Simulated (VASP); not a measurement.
These are PBE GGA with D4 dispersion, VASP's PBE PAW potentials (set 64) (plane waves; VASP 6.6.1) values and carry that method's errors.

The input files of a VASP run:

KPOINTS:
```
Regular mesh
0
Gamma
  6 6 4
```

**POSCAR**
```
ZrS2
1
    1.8275195304    -3.1653567006     0.0000000000
    1.8275195304     3.1653567006     0.0000000000
   -0.0000000000     0.0000000000     5.8116325168
Zr S
1 2
Direct
  0.0000000000   0.0000000000   0.0000000000
  0.3333330000   0.6666670000   0.2497810729
  0.6666670000   0.3333330000   0.7502189271
```

INCAR:
```
# general
SYSTEM   =  ZrS2
PREC     =  Accurate
ENCUT    =  520
LREAL    =  .FALSE.   # projection in real space or not
LASPH    =  .TRUE.   # aspherical one-centre terms

# electronic loop
EDIFF    =  1E-6   # SCF stop (eV)
NELM     =  100   # most electronic steps
ALGO     =  Normal
LMAXMIX  =  4   # l cut-off of mixed one-centre charges

# smearing
ISMEAR   =  0   # Gaussian
SIGMA    =  0.05   # width (eV)

# functional
GGA      =  PE
IVDW     =  13   # D4

# ions
IBRION   =  2   # conjugate gradients
NSW      =  60   # most ionic steps
ISIF     =  3   # ions, shape and volume
EDIFFG   =  -0.02   # ionic stop

# output
LWAVE    =  .FALSE.
LCHARG   =  .FALSE.
```

POTCAR, in this order: Zr_sv S (PBE.64 set). Program: vasp_std.

Q: Estimate the energy per atom (σ→0), dispersion energy, volume per atom, band gap (on the k-mesh).

A: 
```yaml
energy per atom (σ→0): -7.407 eV/atom
dispersion_energy: -0.838 eV
band gap (on the k-mesh): 0.79 eV
volume_per_atom: 22.38 Å³/atom
```

OSZICAR:
```
...
   3 F= -.22221408E+02 E0= -.22221408E+02  d E =-.699963E-04
       N       E                     dE             d eps       ncg     rms          rms(c)
DAV:   1    -0.213838331616E+02   -0.27912E-03   -0.90535E-03   768   0.782E-01    0.658E-02
DAV:   2    -0.213837373167E+02    0.95845E-04   -0.65677E-04   952   0.156E-01    0.378E-02
DAV:   3    -0.213837243172E+02    0.12999E-04   -0.50443E-05  1040   0.510E-02    0.209E-02
DAV:   4    -0.213837197976E+02    0.45196E-05   -0.69083E-06  1128   0.200E-02    0.103E-02
DAV:   5    -0.213837189560E+02    0.84162E-06   -0.18266E-06   528   0.107E-02
   4 F= -.22221436E+02 E0= -.22221436E+02  d E =-.277682E-04
```

The compound is ZrS2 in the 1T layered structure. This run relaxes it. Symmetry was kept, so distortions that lower it aren't found. The start is the result of an earlier pass.
